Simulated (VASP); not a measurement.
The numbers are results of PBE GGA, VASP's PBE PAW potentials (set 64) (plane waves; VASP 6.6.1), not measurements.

Input for VASP

INCAR:
```
! general
SYSTEM   =  LaSb
PREC     =  Accurate
ENCUT    =  400
LREAL    =  F
LASPH    =  T

! electronic loop
EDIFF    =  1E-6
NELM     =  100
ALGO     =  Normal
LMAXMIX  =  6

! smearing
ISMEAR   =  1
SIGMA    =  0.1

! functional
GGA      =  PE

! ions
ISIF     =  2

! output
LWAVE    =  F
LCHARG   =  F
```

File POSCAR:
```
LaSb
1
    0.0000000000     3.2811900000     3.2811900000
    3.2811900000     0.0000000000     3.2811900000
    3.2811900000     3.2811900000     0.0000000000
La Sb
1 1
Direct
  0.0000000000   0.0000000000   0.0000000000
  0.5000000000   0.5000000000   0.5000000000
```

File KPOINTS:
```
Automatic mesh
0
Gamma
7 7 7
0 0 0
```

POTCAR, in this order: La Sb (PBE.64 set). Program: vasp_std.

Problem. What does the run give for the energy per atom (σ→0)?

Solution. 
| Property | Result |
|---|---|
| energy per atom (σ→0) | -5.788 eV/atom |

OSZICAR:
```
...
DAV:   6    -0.115621166814E+02    0.61231E-01   -0.21119E-01   788   0.282E+00    0.224E+00
DAV:   7    -0.115712243103E+02   -0.91076E-02   -0.11043E-01   704   0.264E+00    0.747E-01
DAV:   8    -0.115771887478E+02   -0.59644E-02   -0.18085E-02   928   0.135E+00    0.179E-01
DAV:   9    -0.115770200911E+02    0.16866E-03   -0.12816E-03   752   0.403E-01    0.578E-02
DAV:  10    -0.115770256114E+02   -0.55203E-05   -0.97159E-05   796   0.950E-02    0.150E-02
DAV:  11    -0.115770277886E+02   -0.21772E-05   -0.10957E-05   808   0.342E-02    0.334E-03
DAV:  12    -0.115770279984E+02   -0.20980E-06   -0.36126E-07   476   0.894E-03
   1 F= -.11577028E+02 E0= -.11576799E+02  d E =-.685601E-03
```

The structure comes from a computed database's LaSb entry (Fm-3m); how it stands against other phases isn't given here. The cell was not relaxed at this level.
